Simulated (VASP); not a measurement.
Output of a VASP run:

**OSZICAR**
```
       N       E                     dE             d eps       ncg     rms          rms(c)
DAV:   1     0.618472681053E+03    0.61847E+03   -0.27766E+04  1496   0.230E+03
DAV:   2     0.532811509383E+02   -0.56519E+03   -0.54120E+03  1682   0.538E+02
DAV:   3    -0.113926717053E+02   -0.64674E+02   -0.64339E+02  1705   0.195E+02
DAV:   4    -0.127411879837E+02   -0.13485E+01   -0.13470E+01  1691   0.303E+01
DAV:   5    -0.127534914486E+02   -0.12303E-01   -0.12303E-01  1726   0.278E+00    0.151E+01
DAV:   6    -0.959637200342E+01    0.31571E+01   -0.97897E+00  2369   0.484E+01    0.891E+00
DAV:   7    -0.973394148611E+01   -0.13757E+00   -0.24090E+00  1509   0.113E+01    0.555E+00
DAV:   8    -0.976126525400E+01   -0.27324E-01   -0.75091E-01  2337   0.182E+01    0.196E+00
DAV:   9    -0.969286640013E+01    0.68399E-01   -0.24887E-01  2533   0.151E+01    0.245E-01
DAV:  10    -0.969783652629E+01   -0.49701E-02   -0.59441E-02  2150   0.266E+00    0.242E-01
DAV:  11    -0.969718704205E+01    0.64948E-03   -0.49711E-03  2285   0.144E+00    0.675E-02
DAV:  12    -0.969731059007E+01   -0.12355E-03   -0.13003E-03  1551   0.261E-01    0.318E-02
DAV:  13    -0.969728922602E+01    0.21364E-04   -0.76399E-05  1986   0.151E-01    0.565E-03
DAV:  14    -0.969728966832E+01   -0.44230E-06   -0.72792E-06  1546   0.105E-01
   1 F= -.96972897E+01 E0= -.96972897E+01  d E =-.969729E+01
       N       E                     dE             d eps       ncg     rms          rms(c)
DAV:   1    -0.102431211841E+02   -0.54583E+00   -0.93087E+00  1840   0.439E+01    0.562E+00
DAV:   2    -0.976105128679E+01    0.48207E+00   -0.18201E+00  1813   0.152E+01    0.169E+00
DAV:   3    -0.972320993126E+01    0.37841E-01   -0.51639E-02  1639   0.784E+00    0.940E-01
DAV:   4    -0.971117643051E+01    0.12034E-01   -0.17272E-02  2381   0.287E+00    0.204E-01
DAV:   5    -0.971132595938E+01   -0.14953E-03   -0.78201E-03  1502   0.950E-01    0.551E-02
DAV:   6    -0.971130391673E+01    0.22043E-04   -0.16707E-04  1825   0.273E-01    0.199E-02
DAV:   7    -0.971131526870E+01   -0.11352E-04   -0.40544E-05  2065   0.770E-02    0.701E-03
DAV:   8    -0.971131488134E+01    0.38736E-06   -0.10579E-05  1825   0.287E-02    0.151E-03
DAV:   9    -0.971131497368E+01   -0.92341E-07   -0.82088E-07   800   0.120E-02
   2 F= -.97113150E+01 E0= -.97113150E+01  d E =-.140253E-01
       N       E                     dE             d eps       ncg     rms          rms(c)
DAV:   1    -0.974024530225E+01   -0.28930E-01   -0.47549E-01  1856   0.979E+00    0.129E+00
DAV:   2    -0.971511972057E+01    0.25126E-01   -0.98879E-02  1790   0.355E+00    0.374E-01
DAV:   3    -0.971324922725E+01    0.18705E-02   -0.26000E-03  1662   0.176E+00    0.207E-01
DAV:   4    -0.971265204315E+01    0.59718E-03   -0.10875E-03  2447   0.644E-01    0.471E-02
DAV:   5    -0.971265792980E+01   -0.58866E-05   -0.36645E-04  1530   0.242E-01    0.127E-02
DAV:   6    -0.971265710224E+01    0.82756E-06   -0.13213E-05  1707   0.924E-02    0.397E-03
DAV:   7    -0.971265780894E+01   -0.70670E-06   -0.23079E-06  1084   0.163E-02
   3 F= -.97126578E+01 E0= -.97126578E+01  d E =-.153681E-01
```

**OUTCAR**
```
------------------------ aborting loop because EDIFF is reached ----------------------------------------
  FORCE on cell =-STRESS in cart. coord.  units (eV):
  Direction    XX          YY          ZZ          XY          YZ          ZX
  --------------------------------------------------------------------------------------
  Total       -0.0164137     -0.0164137      0.0705378      0.0000000      0.0000000      0.0000000
  in kB       -0.3681514     -0.3681514      1.5821302      0.0000000      0.0000000      0.0000000
  external PRESSURE =       0.2819424 kB  Pullay stress =       0.0000000 kB
  volume of cell :       71.43
      direct lattice vectors                 reciprocal lattice vectors
     4.746700269  0.000000000  0.000000000     0.210672666 -0.000000000  0.000000000
     0.000000000  4.746700269  0.000000000     0.000000000  0.210672666  0.000000000
     0.000000000  0.000000000  3.170347035     0.000000000  0.000000000  0.315422882
 POSITION                                       TOTAL-FORCE (eV/Angst)
 -----------------------------------------------------------------------------------
      0.00000      0.00000      0.00000        -0.000000      0.000000      0.000000
      2.37335      2.37335      1.58517        -0.000000      0.000000      0.000000
      1.43795      1.43795      0.00000         0.006137      0.006137      0.000000
      3.81130      0.93540      1.58517         0.006137     -0.006137     -0.000000
      0.93540      3.81130      1.58517        -0.006137      0.006137      0.000000
      3.30875      3.30875      0.00000        -0.006137     -0.006137     -0.000000
 -----------------------------------------------------------------------------------
    total drift:                                0.000000      0.000000     -0.000000
  FREE ENERGIE OF THE ION-ELECTRON SYSTEM (eV)
  ---------------------------------------------------
  free  energy   TOTEN  =        -9.7126578089 eV

  energy  without entropy=       -9.7126578089  energy(sigma->0) =       -9.71265781

 reached required accuracy - stopping structural energy minimisation
```
(Selected blocks of OUTCAR.)

### POSCAR
```
ZnF2
1
    4.7138815176     0.0000000000     0.0000000000
    0.0000000000     4.7138815176     0.0000000000
    0.0000000000     0.0000000000     3.1398455168
Zn F
2 4
Direct
  1.0000000000   1.0000000000   0.0000000000
  0.5000000000   0.5000000000   0.5000000000
  0.3031691143   0.3031691143   0.0000000000
  0.8031691143   0.1968308857   0.5000000000
  0.1968308857   0.8031691143   0.5000000000
  0.6968308857   0.6968308857   1.0000000000
```

**Question.** Write an INCAR and KPOINTS that could have produced this output.

**Answer.** Several could match; the one computed here: the input of the run itself, optB88-vdW, plane waves, VASP's PBE PAW potentials (set 64).

**INCAR**
```
# general
SYSTEM   = ZnF2
PREC     = Accurate
ENCUT    = 520
LREAL    = .FALSE.
LASPH    = .TRUE.

# electronic loop
EDIFF    = 1E-6
NELM     = 100
ALGO     = Normal
LMAXMIX  = 4

# smearing
ISMEAR   = 0
SIGMA    = 0.05

# functional
GGA      = BO
LUSE_VDW = .TRUE.
AGGAC    = 0.0
PARAM1   = 0.1833333333
PARAM2   = 0.22

# ions
IBRION   = 2
NSW      = 60
ISIF     = 3
EDIFFG   = -0.02

# output
LWAVE    = .FALSE.
LCHARG   = .FALSE.
```

### KPOINTS
```
Automatic mesh
0
Gamma
4 4 6
```

POTCAR, in this order: Zn F (PBE.64 set). Program: vasp_std.

Energy and stress use the plane-wave basis of the starting cell.

The compound is ZnF2 in the rutile structure. This run relaxes it. Symmetry was kept, so distortions that lower it aren't found. The start is the result of an earlier pass.
